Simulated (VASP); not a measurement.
# Sc2C (Fm-3m) in VASP: settings compared

The runs below take Sc2C through single point, with r2SCAN, r2SCAN+U.

Everything below comes from runs of VASP 6.6.1. Logs are shortened: lines on timing, memory, paths and dates and some standing lists are left out, and cuts for length are marked.

## (1) The cell of the first run

The structure is cubic, space group Fm-3m (No. 225). The conventional cell has a = 5.642 Å, b = 5.642 Å, c = 5.642 Å, α = 90.00°, β = 90.00°, γ = 90.00°. Sc (site symmetry -43m) has 4 C at 2.44 Å and 6 Sc at 2.82 Å within 3.2 Å. C (site symmetry m-3m) has 8 Sc at 2.44 Å within 3.2 Å.

## (2) Single point, r2SCAN

Contents of POSCAR:

```
Sc2C
1.0
    0.0000000000      2.8209500000      2.8209500000
    2.8209500000      0.0000000000      2.8209500000
    2.8209500000      2.8209500000      0.0000000000
Sc C
2 1
Direct
    0.7500000000      0.7500000000      0.7500000000
    0.2500000000      0.2500000000      0.2500000000
    0.0000000000      0.0000000000      0.0000000000
```

Contents of INCAR.step1:

```
SYSTEM = Sc2C
ALGO = Normal
EDIFF = 1E-5
ENCUT = 660
GGA = PE
GGA_COMPAT = .FALSE.
ISMEAR = -1
LASPH = .TRUE.
LCHARG = .FALSE.
LREAL = .FALSE.
LWAVE = .TRUE.
NBANDS = 20
NELM = 120
PREC = Accurate
SIGMA = 0.05
```

Contents of INCAR.step2:

```
SYSTEM = Sc2C
ALGO = Normal
EDIFF = 1E-6
ENCUT = 660
GGA_COMPAT = .FALSE.
ISIF = 2
ISMEAR = -1
ISTART = 1
LASPH = .TRUE.
LCHARG = .FALSE.
LMIXTAU = .TRUE.
LREAL = .FALSE.
LWAVE = .FALSE.
METAGGA = R2SCAN
NBANDS = 20
NELM = 120
PREC = Accurate
SIGMA = 0.05
```

Contents of KPOINTS:

```
k-points
0
G
  8 8 8
  0 0 0
```

Potentials or basis: VASP PAW PBE potentials, release 64 (Sc_sv, C).

Run with:

```bash
cat potpaw_PBE.64/Sc_sv/POTCAR potpaw_PBE.64/C/POTCAR > POTCAR
cp INCAR.step1 INCAR
mpirun -np 1 vasp_std > vasp.out
cp INCAR.step2 INCAR
mpirun -np 1 vasp_std > vasp.out
```

OUTCAR:

```text
SYSTEM = Sc2C
   EDIFF = 1E-6
   ENCUT = 660
   ISIF = 2
   ISMEAR = -1
   ISTART = 1
   LASPH = .TRUE.
   LREAL = .FALSE.
   METAGGA = R2SCAN
   NELM = 120
   PREC = Accurate

 ion  position               nearest neighbor table
   1  0.750  0.750  0.750-   3 2.44   3 2.44   3 2.44   3 2.44   2 2.82   2 2.82   2 2.82   2 2.82
                             2 2.82   2 2.82
   2  0.250  0.250  0.250-   3 2.44   3 2.44   3 2.44   3 2.44   1 2.82   1 2.82   1 2.82   1 2.82
                             1 2.82   1 2.82
   3  0.000  0.000  0.000-   1 2.44   1 2.44   1 2.44   1 2.44   2 2.44   2 2.44   2 2.44   2 2.44

  LATTYP: Found a face centered cubic cell.
 ALAT       =     5.6419000000

  Lattice vectors:

 A1 = (   0.0000000000,   2.8209500000,   2.8209500000)
 A2 = (   2.8209500000,   0.0000000000,   2.8209500000)
 A3 = (   2.8209500000,   2.8209500000,   0.0000000000)

Analysis of symmetry for initial positions (statically):
=====================================================================
 Subroutine PRICEL returns:
 Original cell was already a primitive cell.

 Routine SETGRP: Setting up the symmetry group for a
 face centered cubic supercell.

 Subroutine GETGRP returns: Found 48 space group operations
 (whereof 48 operations were pure point group operations)
 out of a pool of 48 trial point group operations.

The static configuration has the point symmetry O_h .

Analysis of symmetry for dynamics (positions and initial velocities):
=====================================================================
 Subroutine PRICEL returns:
 Original cell was already a primitive cell.

 Routine SETGRP: Setting up the symmetry group for a
 face centered cubic supercell.

 Subroutine GETGRP returns: Found 48 space group operations
 (whereof 48 operations were pure point group operations)
 out of a pool of 48 trial point group operations.

The dynamic configuration has the point symmetry O_h .

 Subroutine INISYM returns: Found 48 space group operations
 (whereof 48 operations are pure point group operations),
 and found     1 'primitive' translations

----------------------------------------------------------------------------------------

                                     Primitive cell

  volume of cell :      44.8969

  direct lattice vectors                    reciprocal lattice vectors
     0.000000000  2.820950000  2.820950000    -0.177245254  0.177245254  0.177245254
     2.820950000  0.000000000  2.820950000     0.177245254 -0.177245254  0.177245254
     2.820950000  2.820950000  0.000000000     0.177245254  0.177245254 -0.177245254

  length of vectors
[... 80 lines left out ...]
   LSORBIT =      F    spin-orbit coupling
   LASPH  =      T    aspherical Exc in radial PAW
   ENCUT  =  660.0 eV  48.51 Ry    6.96 a.u.   8.36  8.36  8.36*2*pi/ulx,y,z
   NELM   =    120;   NELMIN=  2; NELMDL=  0     # of ELM steps
   EDIFF  = 0.1E-05   stopping-criterion for ELM
   LREAL  =      F    real-space projection
   EDIFFG = 0.1E-04   stopping-criterion for IOM
   NSW    =      0    number of steps for IOM
   IBRION =     -1    ionic relax: 0-MD 1-quasi-New 2-CG
   NFREE  =      0    steps in history (QN), initial steepest desc. (CG)
   ISIF   =      2    stress and relaxation
   ISYM   =      2    0-nonsym 1-usesym 2-fastsym
   POTIM  = 0.5000    time-step for ionic-motion
   TEBEG  =    0.0;   TEEND  =   0.0 temperature during run
   PSTRESS=    0.0 pullay stress
   NELECT =      26.0000    total number of electrons
   NUPDOWN=      -1.0000    fix difference up-down
   EMIN   =  10.00;   EMAX   =-10.00  energy-range for DOS
   EFERMI =   0.00;   METHOD = LEGACY
   ISMEAR =    -1;   SIGMA  =   0.05  broadening in eV -4-tet -1-fermi 0-gaus
   EFERMI_NEDOS =   21; number of points for ismear=-14 and -15
   IALGO  =     38    algorithm
   IMIX   =      4    mixing-type and parameters
     AMIX     =   0.40;   BMIX     =  1.00
     AMIX_MAG =   1.60;   BMIX_MAG =  1.00
  volume/ion in A,a.u.               =      14.97       100.99
  Fermi-wavevector in a.u.,A,eV,Ry     =   1.364564  2.578652 25.334521  1.862035
  Thomas-Fermi vector in A             =   2.490869
   LORBIT       =      0    0 simple, 1 ext, 2 COOP (PROOUT), +10 PAW based schemes
   METAGGA = R2SCAN    functional components
   LHFCALC =     F    Hartree Fock is set to
   AEXX    =    0.0000 exact exchange contribution
   IVDW    =     0    specifies the selected vdW correction
   LEPSILON=     F    determine dielectric tensor
   LRPA    =     F    only Hartree local field effects (RPA)
 non-spin polarized calculation
  energy-cutoff  :      660.00
  volume of cell :       44.90
 maximum number of plane-waves:      1759
 NGX is ok and might be reduce to    36
   NGX = 17   NGY = 17   NGZ = 17

 number of electron      26.0000000 magnetization

 Free energy of the ion-electron system (eV)
  ---------------------------------------------------
  ext. energy  EPLUGINS =         0.00000000
  ---------------------------------------------------
  free energy    TOTEN  =       -33.58321418 eV

  energy without entropy =      -33.56680391  energy(sigma->0) =      -33.57500905

 E-fermi :   5.8107     XC(G=0): -11.8897

 val. band max:        5.7450170676   @ k =   0.2500   0.0000   0.0000
 cond. band min:       5.8440893600   @ k =   0.5000   0.1250   0.0000
 fundamental gap:      0.0990722924
 Fermi energy:         5.8106973541

 k-point     1 :       0.0000    0.0000    0.0000
  band No.  band energies     occupation
      1     -45.7301      2.00000
      2     -45.4068      2.00000
      3     -23.5659      2.00000
      4     -23.5659      2.00000
      5     -23.5659      2.00000
      6     -23.0010      2.00000
[... 541 lines left out ...]
     19       9.2960      0.00000
     20       9.3385      0.00000

 [... further k-points ...]
[... 5 lines left out ...]
  --------------------------------------------------------------------------------------
  -------------------------------------------------------------------------------------
  Total       -0.1229199     -0.1229199     -0.1229199      0.0000000      0.0000000      0.0000000
  in kB       -4.3864860     -4.3864860     -4.3864860      0.0000000      0.0000000      0.0000000
  external PRESSURE =      -4.3864860 kB  Pullay stress =       0.0000000 kB

 VOLUME and BASIS-vectors are now :
 -----------------------------------------------------------------------------
  energy-cutoff  :      660.00
  volume of cell :       44.90
      direct lattice vectors                 reciprocal lattice vectors
     0.000000000  2.820950000  2.820950000    -0.177245254  0.177245254  0.177245254
     2.820950000  0.000000000  2.820950000     0.177245254 -0.177245254  0.177245254
     2.820950000  2.820950000  0.000000000     0.177245254  0.177245254 -0.177245254

 POSITION                                       TOTAL-FORCE (eV/Angst)
 -----------------------------------------------------------------------------------
      4.23142      4.23142      4.23142         0.000000      0.000000      0.000000
      1.41047      1.41047      1.41047        -0.000000     -0.000000     -0.000000
      0.00000      0.00000      0.00000         0.000000      0.000000     -0.000000
 -----------------------------------------------------------------------------------
    total drift:                                0.000000      0.000000      0.000000

  FREE ENERGIE OF THE ION-ELECTRON SYSTEM (eV)
  ---------------------------------------------------
  free  energy   TOTEN  =       -33.5832141804 eV

  energy  without entropy=      -33.5668039118  energy(sigma->0) =      -33.57500905
```

OUTCAR.step1:

```text
SYSTEM = Sc2C
   EDIFF = 1E-5
   ENCUT = 660
   GGA = PE
   ISMEAR = -1
   LASPH = .TRUE.
   LREAL = .FALSE.
   NELM = 120
[... 776 lines left out ...]
      4.23142      4.23142      4.23142         0.000000      0.000000      0.000000
      1.41047      1.41047      1.41047        -0.000000     -0.000000     -0.000000
      0.00000      0.00000      0.00000         0.000000     -0.000000     -0.000000
 -----------------------------------------------------------------------------------
    total drift:                                0.000000      0.000000      0.000000

  FREE ENERGIE OF THE ION-ELECTRON SYSTEM (eV)
  ---------------------------------------------------
  free  energy   TOTEN  =       -22.3382131598 eV

  energy  without entropy=      -22.3227536087  energy(sigma->0) =      -22.33048338
```

Wall time 3.1 min (1 thread of Intel Xeon 8481C, shared host); peak memory 0.23 GiB.

Results:

- Free energy: -33.5832 eV
- Pressure: -0.4 GPa
- Band gap on the k mesh: zero (bands 13 and 14 overlap by 1.67 eV)

Caveat: the PAW data sets were made with another functional, which shifts forces and pressure a little.

## (3) Single point, r2SCAN+U

POSCAR is that of step 2.

Contents of INCAR.step1:

```
PREC = Accurate
ENCUT = 660
ISMEAR = -1
SIGMA = 0.05
LREAL = False
LASPH = True
NELM = 200
LMAXMIX = 4
LDAU = True
LDAUTYPE = 2
LDAUL = 2 -1
LDAUU = 2 0
LDAUJ = 0 0
NBANDS = 20
GGA = PE
ALGO = Normal
EDIFF = 1E-5
LWAVE = True
LCHARG = False
GGA_COMPAT = False
```

Contents of INCAR.step2:

```
PREC = Accurate
ENCUT = 660
EDIFF = 1E-6
ISMEAR = -1
SIGMA = 0.05
LREAL = False
LASPH = True
NELM = 200
ALGO = Normal
ISIF = 2
LWAVE = False
LCHARG = False
LMAXMIX = 4
LDAU = True
LDAUTYPE = 2
LDAUL = 2 -1
LDAUU = 2 0
LDAUJ = 0 0
LDAUPRINT = 1
METAGGA = R2SCAN
LMIXTAU = True
NBANDS = 20
ISTART = 1
GGA_COMPAT = False
```

Contents of KPOINTS:

```
regular mesh
0
Gamma
  8 8 8
```

Potentials or basis: VASP PAW PBE potentials, release 64 (Sc_sv, C).

Run with:

```bash
cat potpaw_PBE.64/Sc_sv/POTCAR potpaw_PBE.64/C/POTCAR > POTCAR
cp INCAR.step1 INCAR
mpirun -np 1 vasp_std > vasp.out
cp INCAR.step2 INCAR
mpirun -np 1 vasp_std > vasp.out
```

OUTCAR:

```text
PREC = Accurate
   ENCUT = 660
   EDIFF = 1E-6
   ISMEAR = -1
   LREAL = False
   LASPH = True
   NELM = 200
   ISIF = 2
   METAGGA = R2SCAN
   ISTART = 1

 ion  position               nearest neighbor table
   1  0.750  0.750  0.750-   3 2.44   3 2.44   3 2.44   3 2.44   2 2.82   2 2.82   2 2.82   2 2.82
                             2 2.82   2 2.82
   2  0.250  0.250  0.250-   3 2.44   3 2.44   3 2.44   3 2.44   1 2.82   1 2.82   1 2.82   1 2.82
                             1 2.82   1 2.82
   3  0.000  0.000  0.000-   1 2.44   1 2.44   1 2.44   1 2.44   2 2.44   2 2.44   2 2.44   2 2.44

  LATTYP: Found a face centered cubic cell.
 ALAT       =     5.6419000000

  Lattice vectors:

 A1 = (   0.0000000000,   2.8209500000,   2.8209500000)
 A2 = (   2.8209500000,   0.0000000000,   2.8209500000)
 A3 = (   2.8209500000,   2.8209500000,   0.0000000000)

Analysis of symmetry for initial positions (statically):
=====================================================================
 Subroutine PRICEL returns:
 Original cell was already a primitive cell.

 Routine SETGRP: Setting up the symmetry group for a
 face centered cubic supercell.

 Subroutine GETGRP returns: Found 48 space group operations
 (whereof 48 operations were pure point group operations)
 out of a pool of 48 trial point group operations.

The static configuration has the point symmetry O_h .

Analysis of symmetry for dynamics (positions and initial velocities):
=====================================================================
[... 212 lines left out ...]
  o =  0.0947  v =  0.0000  0.0000 -0.0874 -0.0000  0.9962  0.0000  0.0000  0.0000  0.0000  0.0000      0.0000  0.0000  0.0000  0.0000  0.0000  0.0000  0.0000  0.0000  0.0000  0.0000
  o =  0.1218  v =  0.0000  0.0000  0.0000  0.0000  0.0000  1.0000  0.0000  0.0000  0.0000  0.0000      0.0000  0.0000  0.0000  0.0000  0.0000  0.0000  0.0000  0.0000  0.0000  0.0000
  o =  0.1218  v =  1.0000  0.0000  0.0000  0.0000  0.0000  0.0000  0.0000  0.0000  0.0000  0.0000      0.0000  0.0000  0.0000  0.0000  0.0000  0.0000  0.0000  0.0000  0.0000  0.0000
  o =  0.1218  v =  0.0000  0.3649 -0.0000 -0.9310 -0.0000  0.0000  0.0000  0.0000  0.0000  0.0000      0.0000  0.0000  0.0000  0.0000  0.0000  0.0000  0.0000  0.0000  0.0000  0.0000
  o =  0.1218  v =  0.0000  0.0000  0.0000  0.0000  0.0000  0.0000  0.3649 -0.0000 -0.9310 -0.0000      0.0000  0.0000  0.0000  0.0000  0.0000  0.0000  0.0000  0.0000  0.0000  0.0000
  o =  0.1218  v =  0.0000  0.0000  0.0000  0.0000  0.0000  0.0000  0.9310 -0.0000  0.3649  0.0000      0.0000  0.0000  0.0000  0.0000  0.0000  0.0000  0.0000  0.0000  0.0000  0.0000
  o =  0.1218  v =  0.0000  0.9310 -0.0000  0.3649  0.0000  0.0000  0.0000  0.0000  0.0000  0.0000      0.0000  0.0000  0.0000  0.0000  0.0000  0.0000  0.0000  0.0000  0.0000  0.0000

 number of electron      26.0000000 magnetization

 Free energy of the ion-electron system (eV)
  ---------------------------------------------------
  ext. energy  EPLUGINS =         0.00000000
  ---------------------------------------------------
  free energy    TOTEN  =       -31.52334291 eV

  energy without entropy =      -31.50470544  energy(sigma->0) =      -31.51402417

 E-fermi :   6.2248     XC(G=0): -11.9177

 val. band max:        6.2158190373   @ k =   0.3750   0.1250   0.0000
 cond. band min:       6.2302324034   @ k =  -0.3750   0.1250   0.0000
 fundamental gap:      0.0144133661
 Fermi energy:         6.2247976279

 k-point     1 :       0.0000    0.0000    0.0000
  band No.  band energies     occupation
      1     -45.9839      2.00000
      2     -45.6648      2.00000
      3     -23.7975      2.00000
      4     -23.7975      2.00000
      5     -23.7975      2.00000
      6     -23.2395      2.00000
[... 541 lines left out ...]
     19       9.7976      0.00000
     20       9.8062      0.00000

 [... further k-points ...]

------------------------ aborting loop because EDIFF is reached ----------------------------------------

  FORCE on cell =-STRESS in cart. coord.  units (eV):
  Direction    XX          YY          ZZ          XY          YZ          ZX
  --------------------------------------------------------------------------------------
  -------------------------------------------------------------------------------------
  Total        1.3687549      1.3687549      1.3687549     -0.0000000     -0.0000000     -0.0000000
  in kB       48.8450009     48.8450009     48.8450009     -0.0000000     -0.0000000     -0.0000000
  external PRESSURE =      48.8450009 kB  Pullay stress =       0.0000000 kB

 VOLUME and BASIS-vectors are now :
 -----------------------------------------------------------------------------
  energy-cutoff  :      660.00
  volume of cell :       44.90
      direct lattice vectors                 reciprocal lattice vectors
     0.000000000  2.820950000  2.820950000    -0.177245254  0.177245254  0.177245254
     2.820950000  0.000000000  2.820950000     0.177245254 -0.177245254  0.177245254
     2.820950000  2.820950000  0.000000000     0.177245254  0.177245254 -0.177245254

 POSITION                                       TOTAL-FORCE (eV/Angst)
 -----------------------------------------------------------------------------------
      4.23142      4.23142      4.23142         0.000000      0.000000      0.000000
      1.41047      1.41047      1.41047        -0.000000     -0.000000     -0.000000
      0.00000      0.00000      0.00000         0.000000      0.000000     -0.000000
 -----------------------------------------------------------------------------------
    total drift:                                0.000000      0.000000      0.000000

  FREE ENERGIE OF THE ION-ELECTRON SYSTEM (eV)
  ---------------------------------------------------
  free  energy   TOTEN  =       -31.5233429124 eV

  energy  without entropy=      -31.5047054372  energy(sigma->0) =      -31.51402417
```

OUTCAR.step1:

```text
PREC = Accurate
   ENCUT = 660
   ISMEAR = -1
   LREAL = False
   LASPH = True
   NELM = 200
[... 781 lines left out ...]
      4.23142      4.23142      4.23142         0.000000      0.000000      0.000000
      1.41047      1.41047      1.41047         0.000000      0.000000      0.000000
      0.00000      0.00000      0.00000        -0.000000     -0.000000     -0.000000
 -----------------------------------------------------------------------------------
    total drift:                                0.000000      0.000000      0.000000

  FREE ENERGIE OF THE ION-ELECTRON SYSTEM (eV)
  ---------------------------------------------------
  free  energy   TOTEN  =       -20.2433525201 eV

  energy  without entropy=      -20.2262168923  energy(sigma->0) =      -20.23478471
```

Run time: 3.5 min. Hardware: 1 thread of Intel Xeon 8481C, shared host; peak memory 0.23 GiB.

Results:

```
Free energy            : -31.5233 eV
Pressure               : 4.9 GPa
Band gap on the k mesh : zero (bands 13 and 14 overlap by 1.53 eV)
```

Eigenvalues of the final occupation matrices:
| site | spin | trace | eigenvalues |
| --- | --- | --- | --- |
| site 1 d | 1 | 0.55 | 0.09 0.09 0.12 0.12 0.12 |
| site 1 d | 2 | 0.55 | 0.09 0.09 0.12 0.12 0.12 |
| site 2 d | 1 | 0.55 | 0.09 0.09 0.12 0.12 0.12 |
| site 2 d | 2 | 0.55 | 0.09 0.09 0.12 0.12 0.12 |

Caveat: the cell stands under pressure; the PAW data sets were made with another functional, which shifts forces and pressure a little; U without spin polarisation on a metal has little footing; the U is typed as a test and isn't derived for this compound.

The gap in the log of VASP goes by the Fermi energy; the results here count the filled bands.